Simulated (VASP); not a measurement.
Here is the system:

```
CELL_PARAMETERS angstrom
      1.78500    -3.09171     0.00000
      1.78500     3.09171     0.00000
      0.00000     0.00000     5.66100
ATOMIC_POSITIONS crystal
  Lu 0.35886 0.70837 0.25000
  Lu 0.66667 0.33333 0.75000
```

Level of theory: PBE GGA, VASP's PBE PAW potentials (set 64) (plane waves; VASP 6.6.1). Numerical set-up: 400 eV cut-off, 9×9×5 Γ-centred mesh, first-order Methfessel-Paxton smearing of 0.10 eV, potentials Lu_3.

Q: The ions are relaxed. Give the cell that the relaxation ends in.

A: 
```
CELL_PARAMETERS angstrom
      1.78500    -3.09171     0.00000
      1.78500     3.09171     0.00000
      0.00000     0.00000     5.66100
ATOMIC_POSITIONS crystal
  Lu 0.34643 0.68736 0.25000
  Lu 0.67910 0.35434 0.75000
```
Space group P6_3/mmc (194), at a tolerance of 0.03 Å.

Q: How much energy does the relaxation gain?

A: The energy (σ→0) changes by -4.5 meV/atom, in 5 ionic steps.

The compound is Lu in the hcp structure. In the starting cell atoms are displaced from their ideal sites. This run relaxes the ions in a fixed cell. Symmetry was kept, so distortions that lower it aren't found.
